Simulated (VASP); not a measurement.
# Na2Sb with SCAN: from relaxation to properties

Aim: relax Na2Sb, then compute properties on the relaxed cell. The steps: rough relaxation of the start cell, relaxing cell and atoms (SCAN), second relaxation, density, ELF and potential (SCAN), band structure (SCAN), total and projected DOS (SCAN), volume scan with SCAN, fit for SCAN, electric field gradients (SCAN) and ionic relaxation at fixed cell (SCAN), changed input. The cell is generated by rule, not measured, and may not be a known phase. Left out of this account: 1 further run (phonons: its modes failed a check).

Program: VASP 6.6.1. Level of theory: SCAN; plane waves and PAW (Na_pv, Sb); invented cell. Results are calculated unless marked as measured.

## 1. Set-up

Before any relaxation, the start is as follows. The structure is hexagonal, space group P6/mmm (No. 191). Conventional cell: a = 5.145 Å, b = 5.145 Å, c = 3.215 Å, α = 90.00°, β = 90.00°, γ = 120.00°. Na has 5 Na at 2.97 to 3.22 Å and 6 Sb at 3.38 Å nearest. Nearest to Sb lie 2 Sb at 3.22 Å and 12 Na at 3.38 Å. Farther neighbours are not listed.

Coordinates:

```cif
data_structure
_symmetry_space_group_name_H-M 'P6/mmm'
_symmetry_Int_Tables_number 191
_cell_length_a 5.1454
_cell_length_b 5.1454
_cell_length_c 3.2152
_cell_angle_alpha 90.000
_cell_angle_beta 90.000
_cell_angle_gamma 120.000
_cell_volume 73.72
loop_
_atom_site_label
_atom_site_type_symbol
_atom_site_symmetry_multiplicity
_atom_site_Wyckoff_symbol
_atom_site_fract_x
_atom_site_fract_y
_atom_site_fract_z
_atom_site_occupancy
Na1 Na 2 c 0.33333 0.66667 0.00000 1
Sb1 Sb 1 b 0.00000 0.00000 0.50000 1
```

## 2. Rough relaxation of the start cell

The start is only an estimate, so a cheap relaxation brings it near a minimum before any careful run. SCAN adds the kinetic-energy density; it is numerically more delicate than r2SCAN.

INCAR

```
SYSTEM = Na2Sb
PREC = Normal
ENCUT = 400
EDIFF = 1E-05
NELM = 60
ISMEAR = 1
SIGMA = 0.2
LREAL = .FALSE.
ALGO = Normal
METAGGA = SCAN
LASPH = .TRUE.
NBANDS = 15
LORBIT = 11
LWAVE = .FALSE.
LCHARG = .FALSE.
IBRION = 2
NSW = 40
ISIF = 3
EDIFFG = -0.04
```

POSCAR

```
Na2Sb
1.0
    5.1453552400      0.0000000000      0.0000000000
   -2.5726776200      4.4560083500      0.0000000000
    0.0000000000      0.0000000000      3.2152087700
Na Sb
2 1
Direct
    0.3333333300      0.6666666700      0.0000000000
    0.6666666700      0.3333333300      0.0000000000
    0.0000000000      0.0000000000      0.5000000000
```

KPOINTS

```
Automatic mesh
0
Gamma
4 4 5
0 0 0
```

Potentials, in the order of the species: Na_pv and Sb (PBE family, release 64).

On the command line:

```sh
$ mpirun -np 1 vasp_std
```

Log:

```text
[banner, memory and clock lines left out]
running    1 mpi-ranks, on    1 nodes
 distrk:  each k-point on    1 cores,    1 groups
 distr:  one band on    1 cores,    1 groups

 POSCAR found type information on POSCAR NaSb
 POSCAR found :  2 types and       3 ions
|                                                                             |
|               ----> ADVICE to this user running VASP <----                  |
|                                                                             |
|     You enforced a specific xc type in the INCAR file but a different       |
|     [... a line on the potential file left out ...]
|     I HOPE YOU KNOW WHAT YOU ARE DOING!                                     |
|                                                                             |

 LDA part: xc-table for (None), standard interpolation
 POSCAR, INCAR and KPOINTS ok, starting setup
 FFT: planning ... GRIDC
 FFT: planning ... GRID_SOFT
 FFT: planning ... GRID
 WAVECAR not read
 entering main loop
       N       E                     dE             d eps       ncg     rms          rms(c)
DAV:   1     0.860851082590E+02    0.86085E+02   -0.89327E+03   360   0.108E+03
DAV:   2    -0.414986915481E+02   -0.12758E+03   -0.12582E+03   409   0.308E+02
DAV:   3    -0.480643842560E+02   -0.65657E+01   -0.65582E+01   444   0.793E+01
DAV:   4    -0.481552717849E+02   -0.90888E-01   -0.90861E-01   423   0.103E+01
DAV:   5    -0.481580693991E+02   -0.27976E-02   -0.27976E-02   481   0.174E+00    0.172E+00
DAV:   6    -0.467666222899E+02    0.13914E+01   -0.52677E-01   395   0.807E+00    0.124E+00
DAV:   7    -0.467510968486E+02    0.15525E-01   -0.22379E-01   360   0.426E+00    0.430E-01
DAV:   8    -0.467545073168E+02   -0.34105E-02   -0.87440E-03   451   0.857E-01    0.268E-01
DAV:   9    -0.467558327242E+02   -0.13254E-02   -0.28404E-03   388   0.578E-01    0.316E-02
DAV:  10    -0.467558135415E+02    0.19183E-04   -0.87662E-05   479   0.108E-01    0.241E-02
DAV:  11    -0.467557919425E+02    0.21599E-04   -0.53863E-05   388   0.853E-02    0.334E-03
DAV:  12    -0.467557973932E+02   -0.54507E-05   -0.20810E-06   243   0.223E-02
   1 F= -.46755797E+02 E0= -.46754876E+02  d E =-.467558E+02
 curvature:   0.00 expect dE= 0.000E+00 dE for cont linesearch  0.000E+00
 trial: gam= 0.00000 g(F)=  0.617E-43 g(S)=  0.105E-01 ort = 0.000E+00 (trialstep = 0.100E+01)
 search vector abs. value=  0.105E-01
 bond charge predicted
       N       E                     dE             d eps       ncg     rms          rms(c)
DAV:   1    -0.467835474565E+02   -0.27756E-01   -0.85531E-01   451   0.142E+01    0.108E+00
DAV:   2    -0.467688950648E+02    0.14652E-01   -0.37531E-02   388   0.306E+00    0.591E-01
DAV:   3    -0.467620880507E+02    0.68070E-02   -0.12919E-02   402   0.166E+00    0.723E-02
DAV:   4    -0.467619252233E+02    0.16283E-03   -0.63114E-04   416   0.310E-01    0.388E-02
DAV:   5    -0.467618220284E+02    0.10319E-03   -0.99448E-05   451   0.160E-01    0.816E-03
DAV:   6    -0.467618164140E+02    0.56144E-05   -0.42689E-06   194   0.195E-02
   2 F= -.46761816E+02 E0= -.46760488E+02  d E =-.601902E-02
[...]
3 F= -.46761435E+02 E0= -.46760021E+02  d E =-.563729E-02
[...]
4 F= -.46762577E+02 E0= -.46761051E+02  d E =-.677984E-02
[...]
5 F= -.46763211E+02 E0= -.46761728E+02  d E =-.741390E-02
 curvature:  -1.64 expect dE=-0.620E-03 dE for cont linesearch -0.593E-03
 ZBRENT: interpolating
 opt :   1.6015  next Energy=   -46.763400 (dE=-0.760E-02)
 bond charge predicted
       N       E                     dE             d eps       ncg     rms          rms(c)
DAV:   1    -0.467641889436E+02   -0.97906E-03   -0.30899E-02   451   0.266E+00    0.208E-01
DAV:   2    -0.467636332862E+02    0.55566E-03   -0.13285E-03   388   0.570E-01    0.113E-01
DAV:   3    -0.467631806912E+02    0.45260E-03   -0.39391E-04   416   0.303E-01    0.149E-02
DAV:   4    -0.467631445075E+02    0.36184E-04   -0.17344E-05   321   0.548E-02    0.749E-03
DAV:   5    -0.467631180845E+02    0.26423E-04   -0.34600E-06   180   0.317E-02    0.170E-03
DAV:   6    -0.467631166816E+02    0.14029E-05   -0.42433E-07   180   0.754E-03
   6 F= -.46763117E+02 E0= -.46761594E+02  d E =-.731929E-02
 curvature:  -0.52 expect dE=-0.244E-04 dE for cont linesearch -0.234E-04
 trial: gam= 0.00000 g(F)=  0.923E-43 g(S)=  0.468E-04 ort =-0.687E-03 (trialstep = 0.112E+01)
 search vector abs. value=  0.468E-04
 reached required accuracy - stopping structural energy minimisation
```

It took 1.7 min on 1 MPI rank of Intel Xeon Platinum 8488C (Sapphire Rapids), shared host; peak memory 0.14 GiB.

The logs omit lines about the potential files and the build; timing stands in the text.

Parts of OUTCAR (step 2):

```text
ion  position               nearest neighbor table
   1  0.333  0.667  0.000-
   2  0.667  0.333  0.000-
   3  0.000  0.000  0.500-

  LATTYP: Found a hexagonal cell.
 ALAT       =     5.1453552400
 C/A-ratio  =     0.6248759551

 Subroutine GETGRP returns: Found 24 space group operations
 (whereof 24 operations were pure point group operations)

The static configuration has the point symmetry D_6h.

 Found     12 irreducible k-points:

   k-points           NKPTS =     12   k-points in BZ     NKDIM =     12   number of bands    NBANDS=     15

   dimension x,y,z NGX =    28 NGY =   28 NGZ =   16
   dimension x,y,z NGXF=    56 NGYF=   56 NGZF=   32

   ENCUT  =  400.0 eV  29.40 Ry    5.42 a.u.   8.39  8.39  5.24*2*pi/ulx,y,z

   NELECT =      19.0000    total number of electrons

 k-points in reciprocal lattice and weights: Automatic mesh
   0.00000000  0.00000000  0.00000000       0.013
   0.25000000 -0.00000000  0.00000000       0.075
   0.50000000 -0.00000000  0.00000000       0.038
   0.25000000  0.25000000  0.00000000       0.075
   0.00000000  0.00000000  0.20000000       0.025
   0.25000000 -0.00000000  0.20000000       0.150
   0.50000000 -0.00000000  0.20000000       0.075
   0.25000000  0.25000000  0.20000000       0.150
   0.00000000  0.00000000  0.40000000       0.025
   0.25000000 -0.00000000  0.40000000       0.150
   0.50000000 -0.00000000  0.40000000       0.075
   0.25000000  0.25000000  0.40000000       0.150

 average (electrostatic) potential at core
       1 -51.8387       2 -51.8387       3 -93.3628

 E-fermi :   4.1772

 k-point     1 :       0.0000    0.0000    0.0000
  band No.  band energies     occupation
    ...
      6     -22.2231      2.00000
      7      -6.5833      2.00000
      8       1.9846      2.00000
      9       1.9847      2.00000
     10       4.1443      1.27434
     11       6.6941     -0.00000
     12       6.6950     -0.00000
     13       7.9184     -0.00000
     14       9.1225      0.00000
     15      11.2870      0.00000

 k-point     2 :       0.2500   -0.0000    0.0000
  band No.  band energies     occupation
    ...
      5     -22.2372      2.00000
      6     -22.2259      2.00000
      7      -6.4316      2.00000
      8       0.5954      2.00000
      9       1.7125      2.00000
     10       5.1154     -0.00000
     11       6.9478     -0.00000
     12       7.8470     -0.00000
     13       8.0098     -0.00000
     14      11.3022      0.00000
    ...

 k-point     3 :       0.5000   -0.0000    0.0000
  band No.  band energies     occupation
    ...
      5     -22.2325      2.00000
      6     -22.2303      2.00000
      7      -6.2631      2.00000
      8      -0.2361      2.00000
      9       1.4897      2.00000
     10       4.7295     -0.00067
     11       8.1080     -0.00000
     12       9.7383      0.00000
     13      10.2784      0.00000
     14      11.1573      0.00000
    ...

  Total       -0.0131112     -0.0131112     -0.0506460      0.0000000     -0.0000000     -0.0000000
  in kB       -0.2780163     -0.2780163     -1.0739238      0.0000000     -0.0000000     -0.0000000
  external PRESSURE =      -0.5433188 kB  Pullay stress =       0.0000000 kB

  energy-cutoff  :      400.00
  volume of cell :       75.56
      direct lattice vectors                 reciprocal lattice vectors
     5.156256310  0.000000000  0.000000000     0.193939157  0.111970824 -0.000000000
    -2.578128155  4.465448953  0.000000000     0.000000000  0.223941649  0.000000000
     0.000000000 -0.000000000  3.281578436     0.000000000 -0.000000000  0.304731403

 POSITION                                       TOTAL-FORCE (eV/Angst)
 -----------------------------------------------------------------------------------
     -0.00000      2.97697      0.00000        -0.000000     -0.000000      0.000000
      2.57813      1.48848      0.00000        -0.000000      0.000000     -0.000000
      0.00000     -0.00000      1.64079         0.000000     -0.000000      0.000000
 -----------------------------------------------------------------------------------
    total drift:                                0.000000      0.000000     -0.000000

  FREE ENERGIE OF THE ION-ELECTRON SYSTEM (eV)
  ---------------------------------------------------
  free  energy   TOTEN  =       -46.7631166816 eV

  energy  without entropy=      -46.7585472558  energy(sigma->0) =      -46.76159354

 reached required accuracy - stopping structural energy minimisation

 total charge
# of ion       s       p       d       tot
------------------------------------------
    1        0.067   5.984   0.000   6.051
    2        0.067   5.984   0.000   6.051
    3        1.127   1.285   0.011   2.424
--------------------------------------------------
tot          1.261  13.254   0.011  14.526

[... 3 further parts left out ...]
```

CONTCAR:

```
Na2Sb
   1.00000000000000
     5.1562563098635117    0.0000000000000000    0.0000000000000000
    -2.5781281549317558    4.4654489534344552    0.0000000000000000
     0.0000000000000000   -0.0000000000000000    3.2815784361116700
  Na              Sb
     2     1
Direct
     0.3333333300000021    0.6666666699999979    0.0000000000000000
     0.6666666699999979    0.3333333300000021    0.0000000000000000
     0.0000000000000000    0.0000000000000000    0.5000000000000000
```

This run has no spin polarisation. Its electron count is odd, so without a moment it is a metal by construction. The k-mesh is coarse for a metal. This relaxation is a rough one on cheap settings, only to bring the start near its minimum. The PAW data sets were made with PBE, which is usual practice but a small mismatch for other functionals. The run keeps the 24 symmetry operations of its start, so it cannot find a distortion of lower symmetry.

Relaxation path:

```tsv
step	energy less that of the first step (eV)	largest force (eV/Å)	pressure (GPa)	volume (Å³)
1	0.0000	0.0000	0.70	73.72
2	-0.0060	0.0000	0.46	74.87
3	-0.0056	0.0000	-0.33	76.28
4	-0.0068	0.0000	-0.20	75.81
5	-0.0074	0.0000	0.16	75.34
6	-0.0073	0.0000	-0.05	75.56
```

```tsv
conventional cell, symmetrised	before	after	change
a (Å)	5.145	5.156	+0.2 %
b (Å)	5.145	5.156	+0.2 %
c (Å)	3.215	3.282	+2.1 %
volume (Å³/atom)	24.57	25.19	+2.5 %
```

The relaxed structure:

```xyz
3
Lattice="5.1563 0.0000 0.0000 -2.5781 4.4654 0.0000 0.0000 0.0000 3.2816" Properties=species:S:1:pos:R:3 pbc="T T T"
Na    0.0000    2.9770    0.0000
Na    2.5781    1.4885    0.0000
Sb    0.0000    0.0000    1.6408
```

This step gave:

* electrons: 19
* bands: 15
* irreducible k-points: 12
* symmetry operations: 24
* free energy (TOTEN): -46.76 eV
* energy at zero smearing: -46.76 eV
* Fermi energy: 4.177 eV
* pressure: -0.05433 GPa
* metallic: yes
* SCF cycles over all ionic steps: 43

It ends with forces that vanish by symmetry and a pressure of -0.05 GPa.

(Continued in part 2 of 5.)

[Lines on the potential files, build, host, timing and source positions are cut from VASP's logs without a mark.]

[Logs are printed without paths, hosts, clocks, repeated set-up lines and the standing remarks that a program may print on its own settings, such as how far it seeks lower states.]

[Hosts, paths, dates, database ids (printed as entryN), source tags and the programs' standing remarks are cut or masked in the printed files.]

[A measured line is paired with the nearest computed mode of its activity, which favours agreement.]

[In band tables of VASP the shares of atoms and orbitals are scaled to a sum of 1 inside the atoms' spheres.]
